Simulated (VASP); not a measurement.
Energy against volume of EuS (rock salt). Level of theory: PBE GGA with D3 dispersion (zero damping), VASP's PBE PAW potentials (set 64) (plane waves; VASP). Run with 520 eV cut-off, 8×8×8 Γ-centred mesh, Gaussian smearing of 0.050 eV, potentials Eu_2 S.

The 4f electrons are frozen in the core of the lanthanide potential, so 4f levels, which can set the real gap, and their magnetism are missing.

```csv
V (Å³/atom),E (eV/atom)
23.199,-5.52802
23.939,-5.54213
24.680,-5.54656
25.420,-5.54279
```

Question: Fit these four points and predict the energy of the run at 26.161 Å³/atom.

Answer: A cubic in V^(−2/3), the third-order Birch-Murnaghan form, passes through the four points with V0 = 24.69 Å³/atom and B0 = 59 GPa, and gives -5.5321 eV/atom there. The run gave -5.5321 eV/atom, +0.0 meV/atom from the fit; all five points give B0 = 59 GPa.

The compound is EuS in the rock salt structure. It was relaxed first, which changed the volume by -7 %.
